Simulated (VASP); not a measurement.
Computed with RPBE GGA, VASP's PBE PAW potentials (set 64) (plane waves; VASP).

Input for VASP

### INCAR
```
! general
SYSTEM  = CrO2
PREC    = Accurate
ENCUT   = 520
LREAL   = .FALSE.
LASPH   = .TRUE.   ! aspherical one-centre terms
ICHARG  = 11   ! fixed density

! electronic loop
EDIFF   = 1E-7   ! SCF stop (eV)
NELM    = 100   ! most electronic steps
ALGO    = Normal   ! blocked Davidson
LMAXMIX = 4

! smearing
ISMEAR  = 0
SIGMA   = 0.05

! functional
GGA     = RP   ! RPBE

! spin
ISPIN   = 2
MAGMOM  = 2*2.2 4*-0.1

! output
LWAVE   = .FALSE.
LCHARG  = .FALSE.
LORBIT  = 11
```

**KPOINTS**
```
k-points along high-symmetry lines
10
Line-mode
Reciprocal
  0.000000   0.000000   0.000000 ! GAMMA
  0.000000   0.500000   0.000000 ! X

  0.000000   0.500000   0.000000 ! X
  0.500000   0.500000   0.000000 ! M

  0.500000   0.500000   0.000000 ! M
  0.000000   0.000000   0.000000 ! GAMMA

  0.000000   0.000000   0.000000 ! GAMMA
  0.000000   0.000000   0.500000 ! Z

  0.000000   0.000000   0.500000 ! Z
  0.000000   0.500000   0.500000 ! R

  0.000000   0.500000   0.500000 ! R
  0.500000   0.500000   0.500000 ! A

  0.500000   0.500000   0.500000 ! A
  0.000000   0.000000   0.500000 ! Z

  0.000000   0.500000   0.000000 ! X
  0.000000   0.500000   0.500000 ! R

  0.500000   0.500000   0.000000 ! M
  0.500000   0.500000   0.500000 ! A
```

POSCAR:
```
CrO2
1
    4.4853344156     0.0000000000     0.0000000000
    0.0000000000     4.4853344156     0.0000000000
    0.0000000000     0.0000000000     2.9490823316
Cr O
2 4
Direct
  0.0000000000   0.0000000000   0.0000000000
  0.5000000000   0.5000000000   0.5000000000
  0.3038373536   0.3038373536   0.0000000000
  0.8038373536   0.1961626464   0.5000000000
  0.1961626464   0.8038373536   0.5000000000
  0.6961626464   0.6961626464   0.0000000000
```

POTCAR, in this order: Cr_pv O (PBE.64 set). Program: vasp_std. Read from the step before: CHGCAR.

Output

File OSZICAR:
```
       N       E                     dE             d eps       ncg     rms          rms(c)
DAV:   1     0.545173033871E+03    0.54517E+03   -0.27668E+04 10800   0.180E+03
DAV:   2     0.289564572247E+01   -0.54228E+03   -0.51322E+03 11940   0.511E+02
DAV:   3    -0.461752501378E+02   -0.49071E+02   -0.46400E+02 14084   0.150E+02
DAV:   4    -0.475590789599E+02   -0.13838E+01   -0.13516E+01 12548   0.250E+01
DAV:   5    -0.476181027033E+02   -0.59024E-01   -0.59002E-01 15938   0.415E+00
DAV:   6    -0.476189984379E+02   -0.89573E-03   -0.89569E-03 13072   0.453E-01
DAV:   7    -0.476190252053E+02   -0.26767E-04   -0.26768E-04 16010   0.590E-02
DAV:   8    -0.476190256107E+02   -0.40536E-06   -0.40506E-06 12080   0.653E-03
DAV:   9    -0.476190256204E+02   -0.97352E-08   -0.96485E-08  8344   0.106E-03
   1 F= -.47619026E+02 E0= -.47617853E+02  d E =-.234608E-02  mag=     4.0000
```

OUTCAR:
```



 magnetization (x)

# of ion       s       p       d       tot
------------------------------------------
    1        0.025   0.029   2.119   2.173
    2        0.025   0.029   2.119   2.173
    3       -0.004  -0.107   0.000  -0.111
    4       -0.004  -0.107   0.000  -0.111
    5       -0.004  -0.107   0.000  -0.111
    6       -0.004  -0.107   0.000  -0.111
--------------------------------------------------
tot          0.034  -0.370   4.238   3.902
```
(Selected blocks of OUTCAR.)

OUTCAR:
```
 val. band max:        5.1919035090   @ k =   0.0000   0.3333   0.0000

 cond. band min:       5.2132212844   @ k =   0.1111   0.1111   0.5000



 spin component 1

 k-point     1 :       0.0000    0.0000    0.0000
  band No.  band energies     occupation
      1     -39.6909      1.00000
      2     -39.6909      1.00000
      3     -39.5737      1.00000
      4     -39.5737      1.00000
      5     -39.4937      1.00000
      6     -39.4823      1.00000
      7     -14.2218      1.00000
      8     -12.6449      1.00000
      9     -12.2373      1.00000
     10     -12.2373      1.00000
     11      -1.9956      1.00000
     12      -1.3385      1.00000
     13      -0.7306      1.00000
     14       0.2121      1.00000
     15       0.2121      1.00000
     16       1.6642      1.00000
     17       1.6642      1.00000
     18       2.0662      1.00000
     19       3.7042      1.00000
     20       3.7430      1.00000
     21       3.9782      1.00000
     22       4.1374      1.00000
     23       4.1374      1.00000
     24       4.1784      1.00000
     25       4.2137      1.00000
     26       4.2137      1.00000
     27       4.8354      1.00000
     28       6.2429      0.00000
     29       6.3853      0.00000
     30       8.9665      0.00000

 k-point     2 :       0.0000    0.0556    0.0000
  band No.  band energies     occupation
      1     -39.6908      1.00000
      2     -39.6908      1.00000
      3     -39.5738      1.00000
      4     -39.5738      1.00000
      5     -39.4936      1.00000
      6     -39.4823      1.00000
      7     -14.2107      1.00000
      8     -12.6522      1.00000
      9     -12.2454      1.00000
     10     -12.2389      1.00000
     11      -1.9727      1.00000
     12      -1.3274      1.00000
     13      -0.7110      1.00000
     14       0.2137      1.00000
     15       0.2154      1.00000
     16       1.6322      1.00000
     17       1.6510      1.00000
...
```

The density is held fixed in this step, so its total energy and stress have no physical meaning.

The compound is ferromagnetic CrO2 in the rutile structure. It was relaxed first. It is a metal here, as majority-spin bands cross the Fermi level: the "val. band max" and "cond. band min" are only the nearest sampled levels below and above it, not the edges of a gap.
